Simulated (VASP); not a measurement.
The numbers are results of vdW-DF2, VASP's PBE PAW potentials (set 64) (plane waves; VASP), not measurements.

Input for VASP

File KPOINTS:
```
Automatic mesh
0
Gamma
7 7 4
0 0 0
```

INCAR:
```
PREC = Accurate
SYSTEM = TiS2
LWAVE = F
NSW = 30   ! most ionic steps
SIGMA = 0.05   ! width (eV)
ALGO = Normal
LREAL = F   ! projection in real space or not
EDIFF = 1E-7
LMAXMIX = 4   ! l cut-off of mixed one-centre charges
LUSE_VDW = T
ISIF = 4   ! ions and shape, fixed volume
EDIFFG = -0.01
LASPH = T   ! aspherical one-centre terms
ENCUT = 520   ! plane-wave cut-off (eV)
ISMEAR = 0
AGGAC = 0.0
ZAB_VDW = -1.8867
IBRION = 2   ! conjugate gradients
LCHARG = F
GGA = ML
NELM = 100   ! most electronic steps
```

File POSCAR:
```
TiS2
1
    1.7422524504    -3.0176701668     0.0000000000
    1.7422524504     3.0176701668     0.0000000000
    0.0000000000     0.0000000000     5.8702846924
Ti S
1 2
Direct
  0.0000000000   0.0000000000   0.0000000000
  0.3333330000   0.6666670000   0.2386474559
  0.6666670000   0.3333330000   0.7613525441
```

POTCAR, in this order: Ti_sv S (PBE.64 set). Program: vasp_std.

Output of the run:

**OSZICAR**
```
       N       E                     dE             d eps       ncg     rms          rms(c)
DAV:   1     0.219344789049E+03    0.21934E+03   -0.11934E+04   896   0.149E+03
DAV:   2     0.549078397326E+01   -0.21385E+03   -0.21181E+03  1016   0.375E+02
DAV:   3    -0.168366778244E+02   -0.22327E+02   -0.21536E+02  1344   0.112E+02
DAV:   4    -0.175308572643E+02   -0.69418E+00   -0.69392E+00  1184   0.199E+01
DAV:   5    -0.175606592718E+02   -0.29802E-01   -0.29800E-01  1432   0.356E+00    0.138E+01
DAV:   6    -0.148063341730E+02    0.27543E+01   -0.55294E+01  1280   0.537E+01    0.142E+01
DAV:   7    -0.136634407584E+02    0.11429E+01   -0.38261E+01  1320   0.419E+01    0.647E+00
DAV:   8    -0.131693863542E+02    0.49405E+00   -0.43053E+00  1184   0.157E+01    0.304E+00
DAV:   9    -0.132406936455E+02   -0.71307E-01   -0.30023E-01  1232   0.378E+00    0.226E+00
DAV:  10    -0.131834745818E+02    0.57219E-01   -0.72285E-01  1232   0.589E+00    0.642E-01
DAV:  11    -0.131814788329E+02    0.19957E-02   -0.66463E-02  1176   0.195E+00    0.275E-01
DAV:  12    -0.131808449119E+02    0.63392E-03   -0.53046E-03  1128   0.581E-01    0.730E-02
DAV:  13    -0.131809056243E+02   -0.60712E-04   -0.46079E-04  1088   0.198E-01    0.444E-02
DAV:  14    -0.131808759308E+02    0.29693E-04   -0.28044E-04  1288   0.122E-01    0.122E-02
DAV:  15    -0.131808773892E+02   -0.14584E-05   -0.45291E-06   968   0.191E-02    0.937E-03
DAV:  16    -0.131808775786E+02   -0.18941E-06   -0.60969E-06  1232   0.201E-02    0.226E-03
DAV:  17    -0.131808776838E+02   -0.10516E-06   -0.16889E-07   640   0.418E-03    0.140E-03
DAV:  18    -0.131808777735E+02   -0.89734E-07   -0.65097E-08   672   0.249E-03
   1 F= -.13180878E+02 E0= -.13180872E+02  d E =-.131809E+02
       N       E                     dE             d eps       ncg     rms          rms(c)
DAV:   1    -0.131858218405E+02   -0.49442E-02   -0.54509E-01   896   0.402E+00    0.395E-01
DAV:   2    -0.131876821045E+02   -0.18603E-02   -0.28295E-02   984   0.122E+00    0.255E-01
DAV:   3    -0.131873791607E+02    0.30294E-03   -0.38925E-03  1304   0.517E-01    0.114E-01
DAV:   4    -0.131872894894E+02    0.89671E-04   -0.57773E-04  1136   0.158E-01    0.932E-02
DAV:   5    -0.131872662200E+02    0.23269E-04   -0.27873E-04  1024   0.122E-01    0.255E-02
DAV:   6    -0.131872661694E+02    0.50630E-07   -0.35452E-05   928   0.466E-02    0.146E-02
DAV:   7    -0.131872661627E+02    0.66943E-08   -0.18579E-06  1304   0.143E-02    0.911E-03
DAV:   8    -0.131872662165E+02   -0.53786E-07   -0.48126E-07   920   0.637E-03
   2 F= -.13187266E+02 E0= -.13187249E+02  d E =-.638844E-02
       N       E                     dE             d eps       ncg     rms          rms(c)
DAV:   1    -0.131879337667E+02   -0.66760E-03   -0.33541E-01   896   0.315E+00    0.317E-01
DAV:   2    -0.131890940708E+02   -0.11603E-02   -0.17379E-02   984   0.953E-01    0.200E-01
DAV:   3    -0.131889087245E+02    0.18535E-03   -0.24880E-03  1312   0.407E-01    0.882E-02
DAV:   4    -0.131888510012E+02    0.57723E-04   -0.37325E-04  1160   0.127E-01    0.729E-02
DAV:   5    -0.131888358525E+02    0.15149E-04   -0.17486E-04  1008   0.952E-02    0.205E-02
DAV:   6    -0.131888357375E+02    0.11497E-06   -0.21971E-05   936   0.364E-02    0.110E-02
DAV:   7    -0.131888356925E+02    0.44989E-07   -0.11728E-06  1288   0.115E-02    0.694E-03
DAV:   8    -0.131888357326E+02   -0.40041E-07   -0.23436E-07   736   0.486E-03
   3 F= -.13188836E+02 E0= -.13188800E+02  d E =-.795796E-02
       N       E                     dE             d eps       ncg     rms          rms(c)
DAV:   1    -0.131941040777E+02   -0.52684E-02   -0.23663E-01   896   0.555E+00    0.474E-01
DAV:   2    -0.131926305650E+02    0.14735E-02   -0.46055E-02   992   0.159E+00    0.402E-01
DAV:   3    -0.131907471003E+02    0.18835E-02   -0.19685E-02  1224   0.105E+00    0.169E-01
DAV:   4    -0.131901597473E+02    0.58735E-03   -0.30424E-03  1096   0.361E-01    0.642E-02
DAV:   5    -0.131901383957E+02    0.21352E-04   -0.20008E-04  1024   0.115E-01    0.270E-02
DAV:   6    -0.131901380657E+02    0.33001E-06   -0.25893E-05  1160   0.403E-02    0.106E-02
DAV:   7    -0.131901379673E+02    0.98414E-07   -0.53229E-06  1048   0.193E-02    0.475E-03
DAV:   8    -0.131901380640E+02   -0.96733E-07   -0.11415E-06   952   0.823E-03    0.218E-03
DAV:   9    -0.131901380545E+02    0.95147E-08   -0.10817E-07   536   0.306E-03
   4 F= -.13190138E+02 E0= -.13190123E+02  d E =-.130232E-02
       N       E                     dE             d eps       ncg     rms          rms(c)
DAV:   1    -0.131930582712E+02   -0.29202E-02   -0.15583E-01   896   0.450E+00    0.384E-01
DAV:   2    -0.131920759635E+02    0.98231E-03   -0.30031E-02   992   0.129E+00    0.322E-01
DAV:   3    -0.131908538848E+02    0.12221E-02   -0.12724E-02  1224   0.847E-01    0.136E-01
DAV:   4    -0.131904735216E+02    0.38036E-03   -0.19653E-03  1096   0.292E-01    0.516E-02
DAV:   5    -0.131904595054E+02    0.14016E-04   -0.13094E-04  1016   0.935E-02    0.217E-02
DAV:   6    -0.131904593816E+02    0.12381E-06   -0.16865E-05  1176   0.325E-02    0.853E-03
DAV:   7    -0.131904592938E+02    0.87843E-07   -0.35280E-06  1048   0.157E-02    0.375E-03
DAV:   8    -0.131904593565E+02   -0.62695E-07   -0.72877E-07   952   0.666E-03
   5 F= -.13190459E+02 E0= -.13190451E+02  d E =-.162362E-02
```

OUTCAR:
```
------------------------ aborting loop because EDIFF is reached ----------------------------------------
  FORCE on cell =-STRESS in cart. coord.  units (eV):
  Direction    XX          YY          ZZ          XY          YZ          ZX
  --------------------------------------------------------------------------------------
  Total        0.4480597      0.4480598      0.4501028      0.0000000     -0.0000000      0.0000000
  in kB       11.6298592     11.6298627     11.6828904      0.0000000     -0.0000000      0.0000000
  external PRESSURE =      11.6475374 kB  Pullay stress =       0.0000000 kB
  volume of cell :       61.73
      direct lattice vectors                 reciprocal lattice vectors
     1.751513256 -3.033710405 -0.000000000     0.285467437 -0.164814677  0.000000000
     1.751513256  3.033710405  0.000000000     0.285467437  0.164814677 -0.000000000
     0.000000000  0.000000000  5.808372592     0.000000000 -0.000000000  0.172165264
  FREE ENERGIE OF THE ION-ELECTRON SYSTEM (eV)
  ---------------------------------------------------
  free  energy   TOTEN  =       -13.1904593565 eV

  energy  without entropy=      -13.1904422167  energy(sigma->0) =      -13.19045079

 reached required accuracy - stopping structural energy minimisation
```
(Selected blocks of OUTCAR.)

CONTCAR:
```
TiS2
   1.00000000000000
     1.7515132562059961   -3.0337104052258428   -0.0000000000000000
     1.7515132562059961    3.0337104052258428    0.0000000000000000
     0.0000000000000000    0.0000000000000000    5.8083725924675784
  Ti              S
     1     2
Direct
     0.0000000000000000    0.0000000000000000    0.0000000000000000
     0.3333330000000032    0.6666669999999968    0.2437481979624931
     0.6666669999999968    0.3333330000000032    0.7562518020375070
```

The compound is TiS2 in the 1T layered structure. This cell is one point of a volume scan, at 0.97 of the reference volume. Symmetry was kept, so distortions that lower it aren't found.
